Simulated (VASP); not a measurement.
Method: r2SCAN meta-GGA, VASP's PBE PAW potentials (set 64) (plane waves; VASP).

Input for VASP

### INCAR
```
SYSTEM = VN
PREC = Accurate
ENCUT = 520
EDIFF = 1E-6
NELM = 100
ALGO = Normal
LREAL = .FALSE.
LASPH = .TRUE.
ISMEAR = 1
SIGMA = 0.1
METAGGA = R2SCAN
LMIXTAU = .TRUE.
LMAXMIX = 4
LWAVE = .FALSE.
LCHARG = .FALSE.
IBRION = 2
ISIF = 3
NSW = 60
EDIFFG = -0.01
```

File POSCAR:
```
VN
1.0
  0.0000000000   2.0700000000   2.0700000000
  2.0700000000   0.0000000000   2.0700000000
  2.0700000000   2.0700000000   0.0000000000
V N
1 1
Cart
  0.0000000000   0.0000000000   0.0000000000
  2.0700000000   2.0700000000   2.0700000000
```

KPOINTS:
```
Automatic mesh
0
Gamma
14 14 14
0 0 0
```

POTCAR, in this order: V_sv N (PBE.64 set). Program: vasp_std.

What VASP printed:

### OUTCAR
```
 ion  position               nearest neighbor table
   1  0.000  0.000  0.000-   2 2.07   2 2.07   2 2.07   2 2.07   2 2.07   2 2.07
   2  0.500  0.500  0.500-   1 2.07   1 2.07   1 2.07   1 2.07   1 2.07   1 2.07
  LATTYP: Found a face centered cubic cell.
 ALAT       =     4.1400000000
 Subroutine PRICEL returns:
 Original cell was already a primitive cell.
 Subroutine GETGRP returns: Found 48 space group operations
The static configuration has the point symmetry O_h .
The dynamic configuration has the point symmetry O_h .
 Subroutine INISYM returns: Found 48 space group operations
 Subroutine IBZKPT returns following result:
 Found    104 irreducible k-points:

 Following reciprocal coordinates:
            Coordinates               Weight
  0.000000  0.000000  0.000000      1.000000
  0.071429  0.000000  0.000000      8.000000
  0.142857  0.000000  0.000000      8.000000
  0.214286  0.000000  0.000000      8.000000
  0.285714  0.000000  0.000000      8.000000
  0.357143  0.000000  0.000000      8.000000
  0.428571  0.000000  0.000000      8.000000
  0.500000  0.000000  0.000000      4.000000
  0.071429  0.071429  0.000000      6.000000
  0.142857  0.071429  0.000000     24.000000
  0.214286  0.071429  0.000000     24.000000
  0.285714  0.071429  0.000000     24.000000
  0.357143  0.071429  0.000000     24.000000
  0.428571  0.071429  0.000000     24.000000
  0.500000  0.071429  0.000000     24.000000
 -0.428571  0.071429  0.000000     24.000000
 -0.357143  0.071429  0.000000     24.000000
 -0.285714  0.071429  0.000000     24.000000
 -0.214286  0.071429  0.000000     24.000000
 -0.142857  0.071429  0.000000     24.000000
 -0.071429  0.071429  0.000000     12.000000
  0.142857  0.142857  0.000000      6.000000
  0.214286  0.142857  0.000000     24.000000
  0.285714  0.142857  0.000000     24.000000
  0.357143  0.142857  0.000000     24.000000
  0.428571  0.142857  0.000000     24.000000
  0.500000  0.142857  0.000000     24.000000
 -0.428571  0.142857  0.000000     24.000000
 -0.357143  0.142857  0.000000     24.000000
 -0.285714  0.142857  0.000000     24.000000
 -0.214286  0.142857  0.000000     24.000000
 -0.142857  0.142857  0.000000     12.000000
  0.214286  0.214286  0.000000      6.000000
  0.285714  0.214286  0.000000     24.000000
  0.357143  0.214286  0.000000     24.000000
  0.428571  0.214286  0.000000     24.000000
  0.500000  0.214286  0.000000     24.000000
 -0.428571  0.214286  0.000000     24.000000
 -0.357143  0.214286  0.000000     24.000000
 -0.285714  0.214286  0.000000     24.000000
   k-points           NKPTS =    104   k-points in BZ     NKDIM =    104   number of bands    NBANDS=     13
   number of dos      NEDOS =    301   number of ions     NIONS =      2
   total plane-waves  NPLWV =  13824
   dimension x,y,z NGX =    24 NGY =   24 NGZ =   24
   dimension x,y,z NGXF=    48 NGYF=   48 NGZF=   48
   ions per type =               1   1
   PREC   = accura    normal or accurate (medium, high low for compatibility)
   ISTART =      0    job   : 0-new  1-cont  2-samecut
   ICHARG =      2    charge: 1-file 2-atom 10-const
   ISPIN  =      1    spin polarized calculation?
   LNONCOLLINEAR =      F non collinear calculations
   LSORBIT =      F    spin-orbit coupling
   INIWAV =      1    electr: 0-lowe 1-rand  2-diag
   ENCUT  =  520.0 eV  38.22 Ry    6.18 a.u.   5.44  5.44  5.44*2*pi/ulx,y,z
   NELM   =    100;   NELMIN=  2; NELMDL= -5     # of ELM steps
   EDIFF  = 0.1E-05   stopping-criterion for ELM
   LREAL  =      F    real-space projection
   NLSPLINE    = F    spline interpolate recip. space projectors
   LMAXMIX     =    4 max onsite mixed and CHGCAR
...
```

**OSZICAR**
```
       N       E                     dE             d eps       ncg     rms          rms(c)
DAV:   1     0.141363197464E+03    0.14136E+03   -0.10212E+04  2704   0.160E+03
DAV:   2    -0.280332110770E+02   -0.16940E+03   -0.16442E+03  2919   0.440E+02
DAV:   3    -0.358810343266E+02   -0.78478E+01   -0.77352E+01  2985   0.966E+01
DAV:   4    -0.360015503935E+02   -0.12052E+00   -0.12038E+00  3079   0.117E+01
DAV:   5    -0.360028937345E+02   -0.13433E-02   -0.13433E-02  3051   0.118E+00    0.324E+01
DAV:   6    -0.256753478630E+02    0.10328E+02   -0.36010E+01  3512   0.863E+01    0.896E+00
DAV:   7    -0.256617437631E+02    0.13604E-01   -0.73998E+00  2835   0.387E+01    0.818E+00
DAV:   8    -0.256089893411E+02    0.52754E-01   -0.60247E-01  2824   0.105E+01    0.141E+00
DAV:   9    -0.256112185727E+02   -0.22292E-02   -0.11168E-01  2794   0.390E+00    0.285E-01
DAV:  10    -0.255889605177E+02    0.22258E-01   -0.17276E-02  2724   0.185E+00    0.185E-01
DAV:  11    -0.255875140203E+02    0.14465E-02   -0.49444E-03  2714   0.903E-01    0.120E-01
DAV:  12    -0.255889534203E+02   -0.14394E-02   -0.33520E-03  2704   0.622E-01    0.583E-02
DAV:  13    -0.255893400347E+02   -0.38661E-03   -0.10480E-03  2714   0.367E-01    0.168E-02
DAV:  14    -0.255893540151E+02   -0.13980E-04   -0.32467E-05  2749   0.703E-02    0.327E-03
DAV:  15    -0.255893556577E+02   -0.16427E-05   -0.22204E-06  2858   0.171E-02    0.309E-03
DAV:  16    -0.255893592448E+02   -0.35870E-05   -0.88499E-07  1357   0.120E-02    0.414E-03
DAV:  17    -0.255893582507E+02    0.99412E-06   -0.20786E-07  1357   0.598E-03
   1 F= -.25589358E+02 E0= -.25589373E+02  d E =-.255894E+02
       N       E                     dE             d eps       ncg     rms          rms(c)
DAV:   1    -0.264082341732E+02   -0.81887E+00   -0.20142E+01  2714   0.711E+01    0.119E+01
DAV:   2    -0.256403169093E+02    0.76792E+00   -0.31331E+00  2709   0.287E+01    0.242E+00
DAV:   3    -0.255942879424E+02    0.46029E-01   -0.25160E-01  3106   0.653E+00    0.148E+00
DAV:   4    -0.255718570529E+02    0.22431E-01   -0.10027E-01  2949   0.423E+00    0.715E-01
DAV:   5    -0.255718781215E+02   -0.21069E-04   -0.85066E-03  2834   0.104E+00    0.227E-01
DAV:   6    -0.255704626600E+02    0.14155E-02   -0.74716E-03  3134   0.928E-01    0.135E-01
DAV:   7    -0.255709409941E+02   -0.47833E-03   -0.51619E-04  2744   0.301E-01    0.240E-02
DAV:   8    -0.255709322235E+02    0.87705E-05   -0.32244E-05  2847   0.597E-02    0.163E-02
DAV:   9    -0.255709376148E+02   -0.53912E-05   -0.12254E-05  2734   0.509E-02    0.126E-02
DAV:  10    -0.255709396707E+02   -0.20559E-05   -0.90391E-07  1422   0.154E-02    0.450E-03
DAV:  11    -0.255709383779E+02    0.12928E-05   -0.19242E-07  1352   0.784E-03    0.407E-03
DAV:  12    -0.255709393407E+02   -0.96282E-06   -0.11702E-07  1352   0.436E-03
   2 F= -.25570939E+02 E0= -.25571007E+02  d E =0.184189E-01
       N       E                     dE             d eps       ncg     rms          rms(c)
DAV:   1    -0.259405856647E+02   -0.36965E+00   -0.80246E+00  2704   0.467E+01    0.729E+00
DAV:   2    -0.256684882429E+02    0.27210E+00   -0.17248E+00  2704   0.210E+01    0.208E+00
DAV:   3    -0.256081146664E+02    0.60374E-01   -0.19297E-01  3192   0.606E+00    0.954E-01
DAV:   4    -0.256013795960E+02    0.67351E-02   -0.46422E-02  2779   0.212E+00    0.320E-01
DAV:   5    -0.256004370826E+02    0.94251E-03   -0.57288E-03  3255   0.939E-01    0.280E-01
DAV:   6    -0.255994670570E+02    0.97003E-03   -0.36703E-03  2994   0.756E-01    0.924E-02
DAV:   7    -0.256002725562E+02   -0.80550E-03   -0.60027E-04  2909   0.314E-01    0.894E-03
DAV:   8    -0.256002619473E+02    0.10609E-04   -0.42037E-05  2754   0.799E-02    0.993E-03
DAV:   9    -0.256002808186E+02   -0.18871E-04   -0.34000E-06  2694   0.258E-02    0.263E-03
DAV:  10    -0.256002783645E+02    0.24541E-05   -0.73188E-07  1352   0.901E-03    0.307E-03
DAV:  11    -0.256002793504E+02   -0.98586E-06   -0.25584E-07  1352   0.814E-03
   3 F= -.25600279E+02 E0= -.25600318E+02  d E =-.109211E-01
```

### OUTCAR
```
------------------------ aborting loop because EDIFF is reached ----------------------------------------
  FORCE on cell =-STRESS in cart. coord.  units (eV):
  Direction    XX          YY          ZZ          XY          YZ          ZX
  --------------------------------------------------------------------------------------
  Total       -0.0150509     -0.0150509     -0.0150509      0.0000000      0.0000000     -0.0000000
  in kB       -1.3929895     -1.3929895     -1.3929895      0.0000000      0.0000000     -0.0000000
  external PRESSURE =      -1.3929895 kB  Pullay stress =       0.0000000 kB
  volume of cell :       17.31
      direct lattice vectors                 reciprocal lattice vectors
     0.000000000  2.053202835  2.053202835    -0.243521970  0.243521970  0.243521970
     2.053202835 -0.000000000  2.053202835     0.243521970 -0.243521970  0.243521970
     2.053202835  2.053202835 -0.000000000     0.243521970  0.243521970 -0.243521970
 POSITION                                       TOTAL-FORCE (eV/Angst)
 -----------------------------------------------------------------------------------
      0.00000      0.00000     -0.00000        -0.000000     -0.000000     -0.000000
      2.05320      2.05320      2.05320         0.000000      0.000000      0.000000
 -----------------------------------------------------------------------------------
    total drift:                                0.000000     -0.000000     -0.000000
  FREE ENERGIE OF THE ION-ELECTRON SYSTEM (eV)
  ---------------------------------------------------
  free  energy   TOTEN  =       -25.6002793504 eV

  energy  without entropy=      -25.6003962468  energy(sigma->0) =      -25.60031832

 reached required accuracy - stopping structural energy minimisation
```
(Selected blocks of OUTCAR.)

### CONTCAR
```
VN
   1.00000000000000
     0.0000000000000000    2.0532028351424212    2.0532028351424212
     2.0532028351424212   -0.0000000000000000    2.0532028351424212
     2.0532028351424212    2.0532028351424212   -0.0000000000000000
  V               N
     1     1
Direct
     0.0000000000000000    0.0000000000000000    0.0000000000000000
     0.5000000000000000    0.5000000000000000    0.5000000000000000
```

**OUTCAR**
```
 val. band max:       12.2427120189   @ k =  -0.2857   0.3571   0.0714

 cond. band min:      12.2686641820   @ k =  -0.1429   0.1429   0.0000


 Fermi energy:        12.2522405784

 k-point     1 :       0.0000    0.0000    0.0000
  band No.  band energies     occupation
      1     -55.9003      2.00000
      2     -28.4055      2.00000
      3     -28.4055      2.00000
      4     -28.4055      2.00000
      5      -6.9334      2.00000
      6       9.7257      2.00000
      7       9.7257      2.00000
      8       9.7257      2.00000
      9      10.6320      2.00000
     10      10.6320      2.00000
     11      10.6320      2.00000
     12      11.8206      2.00000
     13      11.8206      2.00000

 k-point     2 :       0.0714    0.0000    0.0000
  band No.  band energies     occupation
      1     -55.8965      2.00000
      2     -28.4324      2.00000
      3     -28.4078      2.00000
      4     -28.4078      2.00000
      5      -6.8258      2.00000
      6       9.0052      2.00000
      7       9.1547      2.00000
      8       9.1547      2.00000
      9      10.7975      2.00000
     10      10.7975      2.00000
     11      11.0608      2.00000
     12      12.3927     -0.06318
     13      12.3927     -0.06318

 k-point     3 :       0.1429    0.0000    0.0000
  band No.  band energies     occupation
      1     -55.8857      2.00000
      2     -28.5073      2.00000
      3     -28.4144      2.00000
      4     -28.4144      2.00000
      5      -6.5149      2.00000
      6       7.7642      2.00000
      7       8.2357      2.00000
      8       8.2357      2.00000
      9      11.0848      2.00000
     10      11.0848      2.00000
     11      11.5626      2.00000
     12      13.5022     -0.00000
     13      13.5022     -0.00000

 k-point     4 :       0.2143    0.0000    0.0000
  band No.  band energies     occupation
      1     -55.8701      2.00000
      2     -28.6140      2.00000
      3     -28.4240      2.00000
...
```

Energy and stress use the plane-wave basis of the starting cell.

The compound is VN in the rock salt structure, which distorts at low temperature. This run relaxes it. Symmetry was kept, so distortions that lower it aren't found. The run is not spin-polarised, so no magnetic state was tried. VASP warned that the highest band is occupied, so more bands are needed.
